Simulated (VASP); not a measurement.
Space group F-43m (No. 216); a = b = c = 5.3553 Å, α = β = γ = 90.00°

| atom | site | symmetry | x | y | z |
|---|---|---|---|---|---|
| Zn | 4a | -43m | 0.0000 | 0.0000 | 0.0000 |
| S | 4d | -43m | 0.7500 | 0.7500 | 0.7500 |
(The calculation used a cell of 2 atoms; values per cell refer to that cell.)

Computed with PBEsol GGA, VASP's PBE PAW potentials (set 64) (plane waves; VASP). Run with 480 eV cut-off, 8×8×8 Γ-centred mesh, Gaussian smearing of 0.050 eV, potentials Zn S.

Each relaxation starts from this cell; other phases were not tried.

Problem. The cell is relaxed at 2 GPa. What happens?

Solution. The volume per atom goes from 19.20 to 18.80 Å³ (-2.1 %), and the cell becomes a = 5.3176 Å, b = 5.3176 Å, c = 5.3176 Å, α = 90.00°, β = 90.00°, γ = 90.00°, space group F-43m. The gap on the mesh goes from 2.10 to 2.19 eV.

Problem. The cell is relaxed at 15 GPa. What happens?

Solution. The volume per atom goes from 19.20 to 16.75 Å³ (-12.7 %), and the cell becomes a = b = c = 5.118 Å, α = β = γ = 90.00°, space group F-43m. The gap on the mesh goes from 2.10 to 2.71 eV.

Failed runs are left out, and for metals the shear rows, which the mesh's noise covers.

The compound is ZnS in the zinc blende structure.
